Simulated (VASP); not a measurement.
# Gap, carriers and strain in SbAs, part 2 of 3

The runs below take SbAs at its given cell and follow the band edges through several levels. The cell is generated by rule, not measured, and may not be a known phase.

VASP 6.6.1, plane waves and PAW; the level of theory is named at each step.

Still holding for the runs below: The k-mesh is coarse for a metal.

So far. Step 3 (Bands on a dense mesh): At 12.6 GPa the cell is away from the equilibrium volume of this level: left free, it would expand.

The structure was built from a prototype and need not be the compound's stable phase.

### 4. Bands with spin-orbit coupling

This step: PBEsol, spin-orbit coupling; plane waves and PAW (As, Sb); invented cell (VASP 6.6.1).

Spin-orbit coupling can split and shift the band edges, more so for heavy elements, so the bands are solved again with spinors.

Contents of INCAR:

```
SYSTEM = SbAs
PREC = Accurate
ENCUT = 400
EDIFF = 1E-06
NELM = 100
ISMEAR = 0
SIGMA = 0.02
LREAL = .FALSE.
ALGO = Normal
GGA = PS
LNONCOLLINEAR = .TRUE.
MAGMOM = 0 0 0 0 0 0
NBANDS = 22
GGA_COMPAT = .FALSE.
LASPH = .TRUE.
LSORBIT = .TRUE.
LORBIT = 11
LWAVE = .FALSE.
LCHARG = .FALSE.
KPAR = 4
ISIF = 2
```

Contents of POSCAR:

```
SbAs
1.0
    0.0000000000      3.0137700000      3.0137700000
    3.0137700000      0.0000000000      3.0137700000
    3.0137700000      3.0137700000      0.0000000000
As Sb
1 1
Direct
    0.0000000000      0.0000000000      0.0000000000
    0.2500000000      0.2500000000      0.2500000000
```

Contents of KPOINTS:

```
Automatic mesh
0
Gamma
8 8 8
0 0 0
```

Contents of KPOINTS_OPT:

```
Line mode
16
Line-mode
Reciprocal
  0.00000000   0.00000000   0.00000000 GAMMA
  0.50000000   0.00000000   0.50000000 X

  0.50000000   0.00000000   0.50000000 X
  0.50000000   0.25000000   0.75000000 W

  0.50000000   0.25000000   0.75000000 W
  0.37500000   0.37500000   0.75000000 K

  0.37500000   0.37500000   0.75000000 K
  0.00000000   0.00000000   0.00000000 GAMMA

  0.00000000   0.00000000   0.00000000 GAMMA
  0.50000000   0.50000000   0.50000000 L

  0.50000000   0.50000000   0.50000000 L
  0.62500000   0.25000000   0.62500000 U

  0.62500000   0.25000000   0.62500000 U
  0.50000000   0.25000000   0.75000000 W

  0.50000000   0.25000000   0.75000000 W
  0.50000000   0.50000000   0.50000000 L

  0.50000000   0.50000000   0.50000000 L
  0.37500000   0.37500000   0.75000000 K

  0.62500000   0.25000000   0.62500000 U
  0.50000000   0.00000000   0.50000000 X
```

PAW data sets: As and Sb (PBE family, release 64).

On the command line:

```console
mpirun -np 4 vasp_ncl
```

Log:

```text
[... set-up lines as in an earlier step ...]
 entering main loop
       N       E                     dE             d eps       ncg     rms          rms(c)
DAV:   1     0.309334780040E+02    0.30933E+02   -0.30637E+03  1892   0.600E+02
DAV:   2    -0.623926276807E+01   -0.37173E+02   -0.35523E+02  2464   0.117E+02
DAV:   3    -0.863947015481E+01   -0.24002E+01   -0.23704E+01  2420   0.298E+01
DAV:   4    -0.866391156141E+01   -0.24441E-01   -0.24435E-01  2104   0.360E+00
DAV:   5    -0.866420188256E+01   -0.29032E-03   -0.29031E-03  2352   0.425E-01    0.461E+00
DAV:   6    -0.857572785685E+01    0.88474E-01   -0.97873E-02  2082   0.166E+00    0.285E+00
DAV:   7    -0.855985846661E+01    0.15869E-01   -0.45552E-02  2232   0.110E+00    0.120E+00
DAV:   8    -0.855814092294E+01    0.17175E-02   -0.16681E-03  2146   0.281E-01    0.475E-01
DAV:   9    -0.855784605181E+01    0.29487E-03   -0.10902E-03  2114   0.180E-01    0.593E-02
DAV:  10    -0.855783758634E+01    0.84655E-05   -0.12419E-04  2076   0.763E-02    0.165E-02
DAV:  11    -0.855783383213E+01    0.37542E-05   -0.13278E-05  2124   0.211E-02    0.703E-03
DAV:  12    -0.855783393480E+01   -0.10266E-06   -0.18261E-06  2130   0.759E-03
   1 F= -.85578339E+01 E0= -.85576853E+01  d E =-.297185E-03  mag=    -0.0000    -0.0000    -0.0000
 Start KPOINTS_OPT (optional k-point list driver)
k-point batch [1-43\160]
       N       E                     dE             ncg
DAV:   1     0.140975554030E+04   -0.86634E+04     1892
DAV:   2    -0.575458040376E+02   -0.14673E+04     2582
DAV:   3    -0.144702101979E+03   -0.87156E+02     2412
DAV:   4    -0.145563357568E+03   -0.86126E+00     2238
DAV:   5    -0.145575125816E+03   -0.11768E-01     2362
DAV:   6    -0.145575413600E+03   -0.28778E-03     2268
DAV:   7    -0.145575423466E+03   -0.98653E-05     2218
DAV:   8    -0.145575423799E+03   -0.33305E-06     1588
[...]
k-point batch [130-160\160]
       N       E                     dE             ncg
DAV:   1     0.398130531885E+04   -0.77144E+04     1364
DAV:   2     0.291062804950E+04   -0.10707E+04     1784
DAV:   3     0.284633353677E+04   -0.64295E+02     1842
DAV:   4     0.284571216222E+04   -0.62137E+00     1562
DAV:   5     0.284570396364E+04   -0.81986E-02     1772
DAV:   6     0.284570375610E+04   -0.20753E-03     1552
DAV:   7     0.284570374934E+04   -0.67638E-05     1774
DAV:   8     0.284570374913E+04   -0.20495E-06     1188
```

Wall time 2.9 min (4 MPI ranks of AMD EPYC 7R43, shared host); peak memory 1.1 GiB.

From OUTCAR (step 4):

```text
The static configuration has the point symmetry T_d .

 Found     43 irreducible k-points:

   k-points           NKPTS =     43   k-points in BZ     NKDIM =     43   number of bands    NBANDS=     22

   NELECT =      10.0000    total number of electrons

 E-fermi :   5.9724

 k-point     1 :       0.0000    0.0000    0.0000
  band No.  band energies     occupation
    ...
      6       3.1513      1.00000
      7       3.6499      1.00000
      8       3.6499      1.00000
      9       3.6499      1.00000
     10       3.6499      1.00000
     11       6.0544      0.00000
     12       6.0544      0.00000
     13       6.5733      0.00000
     14       6.5733      0.00000
     15       6.5733      0.00000
    ...

 k-point     2 :       0.1250    0.0000    0.0000
  band No.  band energies     occupation
    ...
      6       3.0531      1.00000
      7       3.4145      1.00000
      8       3.4171      1.00000
      9       3.8791      1.00000
     10       3.8792      1.00000
     11       6.4955      0.00000
     12       6.4955      0.00000
     13       6.9037      0.00000
     14       6.9061      0.00000
     15       6.9229      0.00000
    ...

  Total        4.3897575      4.3897575      4.3897575      0.0000000     -0.0000000      0.0000000
  in kB      128.4667698    128.4667698    128.4667698      0.0000000     -0.0000000      0.0000000
  external PRESSURE =     128.4667698 kB  Pullay stress =       0.0000000 kB

  FREE ENERGIE OF THE ION-ELECTRON SYSTEM (eV)
  ---------------------------------------------------
  free  energy   TOTEN  =        -8.5578339348 eV

  energy  without entropy=       -8.5575367498  energy(sigma->0) =       -8.55768534

 Spin-Orbit-Coupling matrix elements
 Ion:    1  E_soc:     -0.0301687
 Ion:    2  E_soc:     -0.1347519

 total charge
# of ion       s       p       d       tot
------------------------------------------
    1        1.335   1.426   0.053   2.814
    2        1.238   1.174   0.062   2.474
--------------------------------------------------
tot          2.573   2.601   0.115   5.288

 magnetization (x)
# of ion       s       p       d       tot
------------------------------------------
    1       -0.000  -0.000  -0.000  -0.000
    2       -0.000  -0.000   0.000  -0.000
--------------------------------------------------
tot         -0.000  -0.000   0.000  -0.000

 magnetization (y)
# of ion       s       p       d       tot
------------------------------------------
    1       -0.000   0.000  -0.000   0.000
    2        0.000   0.000   0.000   0.000
--------------------------------------------------
tot         -0.000   0.000  -0.000   0.000

 magnetization (z)
# of ion       s       p       d       tot
------------------------------------------
    1       -0.000   0.000   0.000   0.000
    2       -0.000  -0.000  -0.000  -0.000
--------------------------------------------------
tot         -0.000   0.000  -0.000   0.000

[... 7 parts as in an earlier step ...]

[... 6 further parts left out ...]
```

LASPH is switched on together with spin-orbit coupling, so the change from the scalar run holds both.

Numbers from this step:

* bands: 22
* irreducible k-points: 43
* free energy (TOTEN): -8.558 eV
* energy at zero smearing: -8.558 eV
* Fermi energy: 5.972 eV
* pressure: 12.85 GPa

The spin moment in the PAW sphere vanishes on all atoms.

On-site spin-orbit energy by atom:

```
atom  on-site spin-orbit energy (eV)
 As1                          -0.030
 Sb2                          -0.135
```

The electronic bands at the labelled points (eV, zero at the Fermi level; # counts the bands kept):

```
          point     #5     #6     #7     #8     #9    #10   #11   #12
              Γ  -2.32  -2.32  -2.32  -2.32   0.08   0.08  0.60  0.60
0.47 of the way  -3.82  -3.82  -0.74  -0.74  -0.26  -0.26  2.65  2.65
              X  -4.80  -4.80  -1.20  -1.20  -0.85  -0.85  5.72  5.72
0.53 of the way  -5.14  -5.08  -0.28  -0.09   0.03   0.12  4.06  4.27
              W  -5.33  -5.29   1.16   1.22   1.35   1.65  2.20  2.22
0.47 of the way  -4.96  -4.89   0.03   0.11   1.50   1.54  2.98  3.14
              K  -4.52  -4.50  -0.83  -0.80   1.49   1.52  3.89  4.10
0.47 of the way  -3.27  -3.25  -0.98  -0.92   1.46   1.61  1.71  1.73
              Γ  -2.32  -2.32  -2.32  -2.32   0.08   0.08  0.60  0.60
0.47 of the way  -2.93  -2.93  -2.18  -2.18   1.09   1.09  1.42  1.43
              L  -3.42  -3.42  -2.59  -2.59   1.52   1.52  1.78  1.78
0.47 of the way  -3.95  -3.93  -1.03  -0.97   1.56   1.57  2.52  2.52
              U  -4.52  -4.50  -0.83  -0.80   1.49   1.52  3.89  4.10
0.47 of the way  -4.88  -4.82  -0.15  -0.08   1.50   1.53  3.14  3.30
              W  -5.33  -5.29   1.16   1.22   1.35   1.65  2.20  2.22
0.53 of the way  -4.18  -4.10  -0.64  -0.55   1.33   1.41  2.82  2.88
              L  -3.42  -3.42  -2.59  -2.59   1.52   1.52  1.78  1.78
0.53 of the way  -4.03  -4.01  -0.88  -0.83   1.67   1.68  2.75  2.75
              K  -4.52  -4.50  -0.83  -0.80   1.49   1.52  3.89  4.10
      jump to U  -4.52  -4.50  -0.83  -0.80   1.49   1.52  3.89  4.10
0.53 of the way  -4.78  -4.76  -1.04  -0.99  -0.28  -0.27  5.05  5.20
              X  -4.80  -4.80  -1.20  -1.20  -0.85  -0.85  5.72  5.72
```

Of the projections kept (As, Sb), the largest for each band there; the rest of the weight can lie on other orbitals:

```
point       #5       #6       #7       #8       #9      #10      #11      #12
    Γ  As 0.65  As 0.65  As 0.65  As 0.65  Sb 0.60  Sb 0.60  Sb 0.67  Sb 0.67
    X  As 0.56  As 0.56  Sb 0.66  Sb 0.66  As 0.59  As 0.59  As 0.51  As 0.51
    W  As 0.56  As 0.51  As 0.71  Sb 0.73  As 0.70  Sb 0.73  As 0.76  As 0.75
    K  As 0.55  As 0.55  Sb 0.55  Sb 0.52  As 0.55  As 0.59  Sb 0.52  Sb 0.57
    Γ  As 0.65  As 0.65  As 0.65  As 0.65  Sb 0.60  Sb 0.60  Sb 0.67  Sb 0.67
    L  As 0.58  As 0.58  Sb 0.53  Sb 0.53  Sb 0.56  Sb 0.56  Sb 0.59  Sb 0.59
```

### 5. Orbitals for bands with HSE06

This step: PBE; plane waves and PAW (As, Sb); invented cell (VASP 6.6.1).

The hybrid starts from PBE orbitals, which saves many expensive cycles.

Contents of INCAR:

```
SYSTEM = SbAs
PREC = Accurate
ENCUT = 400
EDIFF = 1E-05
NELM = 100
ISMEAR = 0
SIGMA = 0.02
LREAL = .FALSE.
ALGO = Normal
GGA = PE
NBANDS = 11
LORBIT = 11
LWAVE = .TRUE.
LCHARG = .FALSE.
KPAR = 4
```

POSCAR is that of step 4.

Contents of KPOINTS:

```
Automatic mesh
0
Gamma
4 4 4
0 0 0
```

On the command line:

```console
mpirun -np 4 vasp_std
```

Log:

```text
[banner, memory and clock lines left out]
running    4 mpi-ranks, on    1 nodes
 distrk:  each k-point on    1 cores,    4 groups
 distr:  one band on    1 cores,    1 groups

 POSCAR found type information on POSCAR AsSb
 POSCAR found :  2 types and       2 ions
 LDA part: xc-table for (Slater+PW92), standard interpolation
 POSCAR, INCAR and KPOINTS ok, starting setup
 FFT: planning ... GRIDC
 FFT: planning ... GRID_SOFT
 FFT: planning ... GRID
 WAVECAR not read
 entering main loop
       N       E                     dE             d eps       ncg     rms          rms(c)
DAV:   1     0.277811892180E+02    0.27781E+02   -0.33125E+03   176   0.592E+02
DAV:   2    -0.648187430867E+01   -0.34263E+02   -0.32351E+02   259   0.102E+02
DAV:   3    -0.799983017245E+01   -0.15180E+01   -0.15126E+01   231   0.226E+01
DAV:   4    -0.801277548782E+01   -0.12945E-01   -0.12944E-01   197   0.247E+00
DAV:   5    -0.801290310730E+01   -0.12762E-03   -0.12762E-03   220   0.274E-01    0.432E+00
DAV:   6    -0.793975974898E+01    0.73143E-01   -0.16969E-01   188   0.158E+00    0.266E+00
DAV:   7    -0.792890425914E+01    0.10855E-01   -0.53932E-02   203   0.106E+00    0.690E-01
DAV:   8    -0.792774186908E+01    0.11624E-02   -0.56818E-03   179   0.391E-01    0.961E-02
DAV:   9    -0.792776304158E+01   -0.21173E-04   -0.50262E-04   206   0.146E-01    0.368E-02
DAV:  10    -0.792775819153E+01    0.48501E-05   -0.22083E-05   169   0.289E-02
   1 F= -.79277582E+01 E0= -.79272293E+01  d E =-.105786E-02
 writing wavefunctions
```

Run time: 5.2 s. Hardware: 4 MPI ranks; peak memory 0.47 GiB.

Parts of OUTCAR (step 5):

```text
   k-points           NKPTS =      8   k-points in BZ     NKDIM =      8   number of bands    NBANDS=     11

   NELECT =      10.0000    total number of electrons

 E-fermi :   5.8788

 k-point     1 :       0.0000    0.0000    0.0000
  band No.  band energies     occupation
      1      -8.3325      2.00000
      2       1.6127      2.00000
      3       3.5705      2.00000
      4       3.5705      2.00000
      5       3.5705      2.00000
      6       6.5183      0.00000
      7       6.5183      0.00000
      8       6.5183      0.00000
      9      10.5902      0.00000
     10      13.2294      0.00000
    ...

  Total        4.4755234      4.4755234      4.4755234     -0.0000000     -0.0000000      0.0000000
  in kB      130.9767183    130.9767183    130.9767183     -0.0000000     -0.0000000      0.0000000
  external PRESSURE =     130.9767183 kB  Pullay stress =       0.0000000 kB

 POSITION                                       TOTAL-FORCE (eV/Angst)
 -----------------------------------------------------------------------------------
      0.00000      0.00000      0.00000        -0.000000     -0.000000      0.000000
      1.50689      1.50689      1.50689         0.000000      0.000000     -0.000000
 -----------------------------------------------------------------------------------
    total drift:                                0.000000      0.000000      0.000000

  FREE ENERGIE OF THE ION-ELECTRON SYSTEM (eV)
  ---------------------------------------------------
  free  energy   TOTEN  =        -7.9277581915 eV

  energy  without entropy=       -7.9267003361  energy(sigma->0) =       -7.92722926

[... 6 parts as in an earlier step ...]

[... 10 further parts left out ...]
```

This step gave:

```
SCF cycles              : 10
bands                   : 11
irreducible k-points    : 8
free energy (TOTEN)     : -7.928 eV
energy at zero smearing : -7.927 eV
Fermi energy            : 5.879 eV
pressure                : 13.10 GPa
```

The run ends at a pressure of 13.10 GPa.

(Continued in part 3 of 3.)

[Lines on the potential files, build, host, timing and source positions are cut from VASP's logs without a mark.]

[Logs are printed without paths, hosts, clocks, repeated set-up lines and the standing remarks that a program may print on its own settings, such as how far it seeks lower states.]

[Hosts, paths, dates, database ids (printed as entryN), source tags and the programs' standing remarks are cut or masked in the printed files.]

[In band tables of VASP the shares of atoms and orbitals are scaled to a sum of 1 inside the atoms' spheres.]
